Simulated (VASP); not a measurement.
BN (zinc blende): the LDA highest Γ mode (no LO-TO splitting) against the volume, with the cell scaled uniformly; LDA's own equilibrium is at 5.753 Å³/atom. VASP (PAW), 520 eV cut-off, 15×15×15 Γ-centred mesh, Gaussian smearing of 0.010 eV, potentials B N.  Fit ln ω as a straight line in ln V.

```json
[
 {"V (Å³/atom)": "5.235", "ln(ω/cm⁻¹)": "7.0856"},
 {"V (Å³/atom)": "5.407", "ln(ω/cm⁻¹)": "7.0473"},
 {"V (Å³/atom)": "5.58", "ln(ω/cm⁻¹)": "7.0097"},
 {"V (Å³/atom)": "5.753", "ln(ω/cm⁻¹)": "6.9726"},
 {"V (Å³/atom)": "5.925", "ln(ω/cm⁻¹)": "6.9363"},
 {"V (Å³/atom)": "6.098", "ln(ω/cm⁻¹)": "6.9005"}
]
```

Task: Fit the rows as the text says and predict the value at 5.062.

Result: The slope is -1.21, a mode Grüneisen parameter of 1.21. The line misses the rows by up to 0.0008 and gives 7.1271 at 5.062. The run gave 7.1247, -0.0024 from the line.

Left out are failed runs and those whose mesh is unfit for this quantity.

The compound is BN in the zinc blende structure.
